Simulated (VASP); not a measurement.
An input for the unnamed code (written as the equivalent of a VASP run, and not itself run):

Unnamed-code input:
```yaml
crystal:
  lattice:
    - [0.0000000, 3.0442193, 3.0442193]
    - [3.0442193, 0.0000000, 3.0442193]
    - [3.0442193, 3.0442193, 0.0000000]
  atoms:
    - { symbol: Ag, position: [0.7500000, 0.7500000, 0.7500000] }
    - { symbol: Ag, position: [0.2500000, 0.2500000, 0.2500000] }
    - { symbol: S, position: [0.0000000, 0.0000000, 0.0000000] }
kpoints:
  mp_grid: { grid: [8, 8, 8] }
hamiltonian:
  xc: r2scan
  pseudopotentials: { kind: paw }
scf:
  occupations: { method: methfessel_paxton, width: 0.1 }
  max_iter: 100
relax:
  max_steps: 60
  f_tol: 0.02
  cell: {}
output: { forces: true, stress: true, eigenvalues: true }
```

Task: Write the VASP files for the same calculation (r2SCAN).

Result: Several could match; the one computed here: 
### INCAR
```
LMAXMIX  =  4   ! l cut-off of mixed one-centre charges
ENCUT  =  400
SYSTEM  =  Ag2S
EDIFFG  =  -0.02   ! ionic stop
LMIXTAU  =  .True.
NELM  =  100
ALGO  =  Normal   ! blocked Davidson
IBRION  =  2   ! conjugate gradients
LWAVE  =  .False.
SIGMA  =  0.1   ! width (eV)
LASPH  =  .True.
METAGGA  =  R2SCAN
ISMEAR  =  1   ! Methfessel-Paxton
EDIFF  =  1E-6   ! SCF stop (eV)
ISIF  =  3   ! ions, shape and volume
LCHARG  =  .False.
NSW  =  60
PREC  =  Accurate
LREAL  =  .False.   ! projection in real space or not
```

File POSCAR:
```
Ag2S
1
    0.0000000000     3.0442193174     3.0442193174
    3.0442193174    -0.0000000000     3.0442193174
    3.0442193174     3.0442193174    -0.0000000000
Ag S
2 1
Direct
  0.7500000000   0.7500000000   0.7500000000
  0.2500000000   0.2500000000   0.2500000000
  0.0000000000   0.0000000000   0.0000000000
```

### KPOINTS
```
Regular mesh
0
G
  8 8 8
0 0 0
```

POTCAR, in this order: Ag S (PBE.64 set). Program: vasp_std.

What does not carry over: each code has its own PAW files, so the cut-off isn't converted (ENCUT is set for VASP's; basis.ecutwfc is left out, and the unnamed code then takes the one that its files recommend); the unnamed code stops its SCF on the density residual and VASP on the energy change (EDIFF).

The structure comes from a computed database's Ag2S entry (Fm-3m); how it stands against other phases isn't given here. This run relaxes it. Symmetry was kept, so distortions that lower it aren't found. The start is the result of an earlier pass.
